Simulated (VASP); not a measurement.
```
CELL_PARAMETERS angstrom
      0.00000     3.51012     3.51012
      3.51012     0.00000     3.51012
      3.51012     3.51012     0.00000
ATOMIC_POSITIONS crystal
  K  0.00000 0.00000 0.00000
  I  0.50000 0.50000 0.50000
```

Computed with PBEsol GGA, VASP's PBE PAW potentials (set 64) (plane waves; VASP). Run with 480 eV cut-off, 8×8×8 Γ-centred mesh, Gaussian smearing of 0.050 eV, potentials K_sv I.

Unless said otherwise, spin-orbit coupling is left out, though it shifts the bands of the heavy elements here.

Each row applies one change to this cell, which was relaxed at other settings and keeps the small stress of the first row; at a fixed cut-off the stress holds a Pulay part, so it need not integrate to ΔE exactly. Stress is in GPa, positive when the cell is compressed; gaps are those on the k-mesh, and 0.00 means metallic.

| change | ΔE (meV/atom) | σxx | σyy | σzz | largest shear component, with its sign (GPa) | gap (eV) |
|---|---|---|---|---|---|---|
| none | 0.0 | -0.03 | -0.03 | -0.03 | 0.00 | 3.86 |
| shear strain γ_xy = +0.5 % | 0.0 | -0.03 | -0.03 | -0.03 | -0.02 | 3.85 |
| shear strain γ_xy = -0.5 % | 0.0 | -0.03 | -0.03 | -0.03 | 0.02 | 3.85 |
| shear strain γ_xy = +1.0 % | 0.0 | -0.03 | -0.03 | -0.03 | -0.03 | 3.84 |
| shear strain γ_xy = -1.0 % | 0.0 | -0.03 | -0.03 | -0.03 | 0.03 | 3.84 |
| shear strain γ_xy = +1.5 % | 0.1 | -0.03 | -0.03 | -0.03 | -0.05 | 3.83 |
| shear strain γ_xy = -1.5 % | 0.1 | -0.03 | -0.03 | -0.03 | 0.05 | 3.83 |
| shear strain γ_xy = +2.0 % | 0.2 | -0.03 | -0.03 | -0.03 | -0.07 | 3.83 |
| shear strain γ_xy = -2.0 % | 0.2 | -0.03 | -0.03 | -0.03 | 0.07 | 3.83 |
| shear strain γ_xy = +2.5 % | 0.3 | -0.03 | -0.03 | -0.03 | -0.09 | 3.82 |
| shear strain γ_xy = -2.5 % | 0.3 | -0.03 | -0.03 | -0.03 | 0.09 | 3.82 |
| shear strain γ_xy = +3.0 % | 0.4 | -0.03 | -0.03 | -0.03 | -0.10 | 3.81 |
| shear strain γ_xy = -3.0 % | 0.4 | -0.03 | -0.03 | -0.04 | 0.10 | 3.81 |

Failed runs are left out, and for metals the shear rows, which the mesh's noise covers.

The compound is KI in the rock salt structure.
